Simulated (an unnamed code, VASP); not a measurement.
# Cross-check of CdS (buckled honeycomb sheet of CdS) between VASP and the unnamed code, part 2 of 2

One calculation is typed for both programs; each brings its own data sets. How far apart do they land? Of the first pair: The structure shown is the start of the unnamed-code relaxation below; VASP solves that cell, so the two are compared at the walk's first step.

VASP 6.6.1 and the unnamed code.

So far: The structure; the unnamed code: relaxation, PBE; VASP: single point, PBE, start cell, pair 1.

## 3. VASP: single point, PBE, start cell, pair 1 (continued)

Level of this step: VASP Kohn-Sham DFT of a periodic cell, PBE, VASP PAW PBE potentials, recommended; plane waves and PAW (Cd, S) (VASP).

Numbers of over 12 decimals in the logs are rounded to 6 here.

From OUTCAR (step 3):

```text
 ion  position               nearest neighbor table
   1  0.333  0.667  0.522-   2 2.49   2 2.49   2 2.49
   2  0.667  0.333  0.478-   1 2.49   1 2.49   1 2.49

----------------------------------------------------------------------------------------

  volume of cell :     206.3532

  direct lattice vectors                    reciprocal lattice vectors
     4.185726000  0.000000000  0.000000000     0.238907181  0.137933127  0.000000000
    -2.092863000  3.624945000  0.000000000     0.000000000  0.275866255  0.000000000
     0.000000000  0.000000000 13.600000000     0.000000000  0.000000000  0.073529412

 Following reciprocal coordinates:
            Coordinates               Weight
  0.000000  0.000000  0.000000      1.000000
  0.200000  0.000000  0.000000      6.000000
  0.400000  0.000000  0.000000      6.000000
  0.200000  0.200000  0.000000      6.000000
  0.400000  0.200000  0.000000      6.000000
   k-points           NKPTS =      5   k-points in BZ     NKDIM =      5   number of bands    NBANDS=     16
   number of dos      NEDOS =    301   number of ions     NIONS =      2
   total plane-waves  NPLWV = 110592
   dimension x,y,z NGX =    32 NGY =   32 NGZ =  108
   dimension x,y,z NGXF=    64 NGYF=   64 NGZF=  216
   ions per type =               1   1
   NGX,Y,Z   is equivalent  to a cutoff of  12.71, 12.71, 13.20 a.u.
   NGXF,Y,Z  is equivalent  to a cutoff of  25.42, 25.42, 26.40 a.u.
 SYSTEM =  unknown system
   PREC   = accura    normal or accurate (medium, high low for compatibility)
   ISTART =      0    job   : 0-new  1-cont  2-samecut
   ICHARG =      2    charge: 1-file 2-atom 10-const
   ISPIN  =      1    spin polarized calculation?
   LNONCOLLINEAR =      F non collinear calculations
   LSORBIT =      F    spin-orbit coupling
   LASPH  =      T    aspherical Exc in radial PAW
   ENCUT  =  520.0 eV  38.22 Ry    6.18 a.u.   7.78  7.78 25.29*2*pi/ulx,y,z
   NELM   =    100;   NELMIN=  2; NELMDL= -5     # of ELM steps
   EDIFF  = 0.1E-05   stopping-criterion for ELM
   LREAL  =      F    real-space projection
   EDIFFG = 0.1E-04   stopping-criterion for IOM
   NSW    =      0    number of steps for IOM
   IBRION =     -1    ionic relax: 0-MD 1-quasi-New 2-CG
   NFREE  =      0    steps in history (QN), initial steepest desc. (CG)
   ISIF   =      2    stress and relaxation
   ISYM   =      2    0-nonsym 1-usesym 2-fastsym
   POTIM  = 0.5000    time-step for ionic-motion
   TEBEG  =    0.0;   TEEND  =   0.0 temperature during run
   PSTRESS=    0.0 pullay stress
   NELECT =      18.0000    total number of electrons
   NUPDOWN=      -1.0000    fix difference up-down
   EMIN   =  10.00;   EMAX   =-10.00  energy-range for DOS
   EFERMI =   0.00;   METHOD = LEGACY
   ISMEAR =    -1;   SIGMA  =   0.05  broadening in eV -4-tet -1-fermi 0-gaus
   EFERMI_NEDOS =   21; number of points for ismear=-14 and -15
   IALGO  =     38    algorithm
   IMIX   =      4    mixing-type and parameters
     AMIX     =   0.40;   BMIX     =  1.00
     AMIX_MAG =   1.60;   BMIX_MAG =  1.00
  volume/ion in A,a.u.               =     103.18       696.27
  Fermi-wavevector in a.u.,A,eV,Ry     =   0.726042  1.372021  7.172141  0.527138
  Thomas-Fermi vector in A             =   1.816916
   LORBIT       =      0    0 simple, 1 ext, 2 COOP (PROOUT), +10 PAW based schemes
   GGA     = PE    functional components
   LHFCALC =     F    Hartree Fock is set to
   AEXX    =    0.0000 exact exchange contribution
   IVDW    =     0    specifies the selected vdW correction
   LEPSILON=     F    determine dielectric tensor
   LRPA    =     F    only Hartree local field effects (RPA)
[...]
NGX is ok and might be reduce to    32
   NGX = 15   NGY = 15   NGZ = 51

 number of electron      18.0000002 magnetization

 Free energy of the ion-electron system (eV)
  ---------------------------------------------------
  PAW double counting   =      1800.76029663    -1763.13822276
  entropy T*S    EENTRO =        -0.00000000
  ext. energy  EPLUGINS =         0.00000000
  ---------------------------------------------------
  free energy    TOTEN  =        -5.55305525 eV

  energy without entropy =       -5.55305525  energy(sigma->0) =       -5.55305525

 E-fermi :  -3.0116

 val. band max:       -3.9143954758   @ k =   0.0000   0.0000   0.0000
 cond. band min:      -2.1423855595   @ k =   0.0000   0.0000   0.0000
 fundamental gap:      1.7720099163
 Fermi energy:        -3.0115602612

 k-point     1 :       0.0000    0.0000    0.0000
  band No.  band energies     occupation
      1     -15.5307      2.00000
      2     -11.5476      2.00000
      3     -11.5476      2.00000
      4     -11.1360      2.00000
      5     -11.1360      2.00000
      6     -11.0713      2.00000
      7      -5.5633      2.00000
      8      -3.9144      2.00000
      9      -3.9144      2.00000
     10      -2.1424      0.00000
     11       0.3376      0.00000
     12       1.6110      0.00000
     13       2.3637      0.00000
     14       3.1898      0.00000
     15       3.1898      0.00000
     16       3.5022      0.00000

 k-point     2 :       0.2000    0.0000    0.0000
  band No.  band energies     occupation
      1     -15.4279      2.00000
      2     -11.4817      2.00000
      3     -11.4727      2.00000
      4     -11.1749      2.00000
      5     -11.1315      2.00000
      6     -10.9886      2.00000
      7      -5.7596      2.00000
      8      -4.9532      2.00000
      9      -4.3414      2.00000
     10      -1.2073      0.00000
     11       0.8352      0.00000
     12       1.8297      0.00000
     13       2.4935      0.00000
     14       2.9652      0.00000
     15       3.6333      0.00000
     16       4.0470      0.00000

 k-point     3 :       0.4000    0.0000    0.0000
  band No.  band energies     occupation
      1     -15.2640      2.00000
      2     -11.3622      2.00000
      3     -11.3454      2.00000
      4     -11.1942      2.00000
      5     -11.1026      2.00000
      6     -10.7769      2.00000
      7      -7.2435      2.00000
      8      -4.9471      2.00000
      9      -4.6279      2.00000
     10      -0.7564      0.00000
     11       0.6741      0.00000
     12       2.5599      0.00000
     13       3.4049      0.00000
     14       3.8465      0.00000
     15       4.5006      0.00000
     16       5.0815      0.00000

------------------------ aborting loop because EDIFF is reached ----------------------------------------

  FORCE on cell =-STRESS in cart. coord.  units (eV):
  Direction    XX          YY          ZZ          XY          YZ          ZX
  --------------------------------------------------------------------------------------
  augment    15.30446    15.30447    14.33078     0.00001     0.00000    -0.00000
  -------------------------------------------------------------------------------------
  Total       -0.0530434     -0.0530434     -0.2846664      0.0000000     -0.0000000      0.0000000
  in kB       -0.4118424     -0.4118424     -2.2102210      0.0000000     -0.0000000      0.0000000
  external PRESSURE =      -1.0113020 kB  Pullay stress =       0.0000000 kB

 VOLUME and BASIS-vectors are now :
 -----------------------------------------------------------------------------
  energy-cutoff  :      520.00
  volume of cell :      206.35
      direct lattice vectors                 reciprocal lattice vectors
     4.185726000  0.000000000  0.000000000     0.238907181  0.137933127  0.000000000
    -2.092863000  3.624945000  0.000000000     0.000000000  0.275866255  0.000000000
     0.000000000  0.000000000 13.600000000     0.000000000  0.000000000  0.073529412

 POSITION                                       TOTAL-FORCE (eV/Angst)
 -----------------------------------------------------------------------------------
     -0.00000      2.41663      7.10000        -0.000000     -0.000000     -0.437337
      2.09286      1.20831      6.50000         0.000000      0.000000      0.437337
 -----------------------------------------------------------------------------------
    total drift:                               -0.000003      0.000001     -0.000492

  FREE ENERGIE OF THE ION-ELECTRON SYSTEM (eV)
  ---------------------------------------------------
  free  energy   TOTEN  =        -5.5530552534 eV

  energy  without entropy=       -5.5530552491  energy(sigma->0) =       -5.55305525

[... 2 further parts left out ...]
```

## 4. Comparison

Known differences besides the potentials themselves: the data sets hold 26 valence electrons in the unnamed code (on its PAW soft_1 files) and 18 in VASP; the cutoff is 420 eV in the unnamed code and 520 eV in VASP. Total energies have different zeros and are not compared.

Forces (eV/Å; atoms numbered as in POSCAR):

```tsv
atom	unnamed code x, y, z	VASP x, y, z
Cd1	0.000, 0.000, -0.462	0.000, 0.000, -0.437
S2	0.000, 0.000, 0.462	0.000, 0.000, 0.437
```

The forces differ by 14 meV/Å r.m.s., which is 5.6 % of the r.m.s. force of 0.253 eV/Å (both taken over all components). Where the cell holds vacuum, a pressure given here is an average over it and none of the material.

## 5. The unnamed code: relaxation, PBE

This run makes the geometry at which the two programs are then compared.

The structure compared here is the end of the unnamed-code relaxation.

This is the run of step 2 again, met here at its other cell.

## 6. VASP: single point, PBE, cell relaxed in part, pair 2

The same cell, functional, mesh and smearing now go to VASP, with its own data sets.

INCAR reads:

```
ALGO = Normal
EDIFF = 1E-6
ENCUT = 520
GGA = PE
ISIF = 2
ISMEAR = -1
LASPH = True
LCHARG = False
LREAL = False
LWAVE = False
NBANDS = 16
NELM = 100
PREC = Accurate
SIGMA = 0.05
```

POSCAR reads:

```
CdS
1.0
    4.2501610855      0.0000000000      0.0000000000
   -2.1250805427      3.6807474702      0.0000000000
    0.0000000000      0.0000000000     13.6000000000
Cd S
1 1
Direct
    0.3333333333      0.6666666667      0.5009808422
    0.6666666667      0.3333333333      0.4990191578
```

KPOINTS reads:

```
k-points
0
Gamma
  5 5 1
```

Potentials, in the order of the species: Cd and S (PBE family, release 64).

The run is started by

```sh
mpirun -np 1 vasp_std > vasp.out
```

What it wrote:

```text
[... set-up lines as in an earlier step ...]
 entering main loop
N       E                     dE             d eps       ncg     rms          rms(c)
DAV:   1     0.122837401075E+03    0.12284E+03   -0.64265E+03   160   0.821E+02
DAV:   2     0.419711170076E+01   -0.11864E+03   -0.11094E+03   208   0.207E+02
DAV:   3    -0.623199316613E+01   -0.10429E+02   -0.10366E+02   168   0.635E+01
DAV:   4    -0.642519727451E+01   -0.19320E+00   -0.19313E+00   200   0.864E+00
[...]
DAV:  18    -0.563871609600E+01   -0.14375E-04   -0.49231E-07   144   0.245E-03    0.348E-03
DAV:  19    -0.563871834197E+01   -0.22460E-05   -0.43671E-08   136   0.915E-04    0.182E-03
DAV:  20    -0.563871903602E+01   -0.69405E-06   -0.33386E-08   128   0.796E-04
   1 F= -.56387190E+01 E0= -.56387190E+01  d E =-.175483E-07
```

Hardware: 1 MPI rank of an x86-64 processor (model not recorded), shared host.

From OUTCAR (step 6):

```text
 POSITION                                       TOTAL-FORCE (eV/Angst)
 -----------------------------------------------------------------------------------
     -0.00000      2.45383      6.81334         0.000000      0.000000     -0.003862
      2.12508      1.22692      6.78666        -0.000000     -0.000000      0.003862
 -----------------------------------------------------------------------------------
    total drift:                               -0.000000      0.000000      0.000424

  FREE ENERGIE OF THE ION-ELECTRON SYSTEM (eV)
  ---------------------------------------------------
  free  energy   TOTEN  =        -5.6387190360 eV

  energy  without entropy=       -5.6387190185  energy(sigma->0) =       -5.63871903

[... 1 further part left out ...]
[key lines of the parts left out:]
E-fermi :  -3.3549
```

## 7. Side by side

What differs besides the data sets and the points named for the pairs above, as far as they apply: the data sets hold 26 valence electrons in the unnamed code (on its PAW soft_1 files) and 18 in VASP; the unnamed code's pressure holds a Pulay correction, VASP's none. Total energies have different zeros and are not compared.

The two programs side by side:

```tsv
quantity	unnamed code	VASP	difference
pressure (GPa)	0.00	0.08	-0.07
gap on the k mesh (eV)	1.627	1.630	-0.004
```

The largest component of a force difference here is 2 meV/Å. A gap on the mesh is an upper bound, since the band edges may lie between its points. Where the cell holds vacuum, a pressure given here is an average over it and none of the material.

## 8. What came out

| Quantity | Value |
| --- | --- |
| r.m.s. force difference (single point, PBE, start cell, pair 1) | 5.6 % of the r.m.s. force |
| difference in gap on the k mesh (single point, PBE, cell relaxed in part, pair 2) | -0.0035 eV |

The r.m.s. force difference is 5.6 % of the r.m.s. force (single point, PBE, start cell, pair 1), beyond the 3 % picked in this series as the mark of a large difference. The data sets hold unlike numbers of valence electrons (26 in the unnamed code and 18 in VASP), so part of the differences may come from the potentials. What causes the difference of the single point, PBE, start cell, pair 1 pair stays open here. Such differences can come from data sets, numerical settings and the points named under the comparisons, not from the functional's error against experiment.

[Lines on the potential files, build, host, timing and source positions are cut from VASP's logs without a mark.]

[Logs are printed without paths, hosts, clocks, repeated set-up lines and the standing remarks that a program may print on its own settings, such as how far it seeks lower states.]

[Hosts, paths, dates, database ids (printed as entryN), source tags and the programs' standing remarks are cut or masked in the printed files.]

[VASP runs that did not converge can be left out without a line of their own.]
